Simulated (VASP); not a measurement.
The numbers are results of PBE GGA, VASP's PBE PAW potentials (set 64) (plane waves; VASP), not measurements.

Input for VASP

File KPOINTS:
```
Automatic
0
gamma
5 5 3
0 0 0
```

INCAR:
```
ALGO=Normal
EDIFF=1E-6
ENCUT=300
GGA=PE
ISIF=2
ISMEAR=-1
ISPIN=2
LASPH=.TRUE.
LCHARG=.FALSE.
LMAXMIX=6
LORBIT=11
LREAL=.FALSE.
LWAVE=.FALSE.
NELM=100
PREC=Accurate
SIGMA=0.1
SYSTEM=Tb
```

File POSCAR:
```
Tb
1
    3.6724800000     0.0000000000     0.0000000000
   -1.8362400000     3.1804610000     0.0000000000
    0.0000000000     0.0000000000     5.6014300000
Tb
2
Direct
  0.3127150000   0.6416990000   0.2327600000
  0.6872850000   0.3583010000   0.7672400000
```

POTCAR, in this order: Tb (PBE.64 set). Program: vasp_std. The INCAR's line for the spin-polarised start is left out here.

The run has a ferromagnetic start, with the 4f electrons in the valence and no Hubbard U.

Predict the energy per atom (σ→0), cell moment, largest force.

The energy per atom (σ→0) comes out as -9.406 eV/atom. The cell moment is 12.30 μB. The largest force comes out as 0.693 eV/Å.

### OSZICAR
```
...
DAV:  39    -0.190160101902E+02   -0.45730E-04   -0.61971E-05  8696   0.102E-01    0.271E-01
DAV:  40    -0.190159882511E+02    0.21939E-04   -0.98601E-05  7352   0.136E-01    0.280E-01
DAV:  41    -0.190159587066E+02    0.29544E-04   -0.11698E-04  7198   0.189E-01    0.322E-01
DAV:  42    -0.190160276450E+02   -0.68938E-04   -0.69729E-05  7873   0.140E-01    0.253E-01
DAV:  43    -0.190160193624E+02    0.82825E-05   -0.51357E-05  7449   0.995E-02    0.803E-02
DAV:  44    -0.190160348865E+02   -0.15524E-04   -0.76381E-06  6047   0.248E-02    0.549E-02
DAV:  45    -0.190160351414E+02   -0.25489E-06   -0.10478E-06  2446   0.203E-02
   1 F= -.19016035E+02 E0= -.18812704E+02  d E =-.406663E+00  mag=    12.3031
```

The structure comes from a computed database's Tb entry; how it stands against other phases isn't given here. The cell was not relaxed at this level, atoms are displaced from their ideal sites. Plain PBE describes localised 4f shells poorly, and here it leaves 4f states partly filled at the Fermi level. The smearing's entropy term is therefore large (0.41 eV per cell), and the energy depends on the smearing width. Other magnetic orders were not tried.
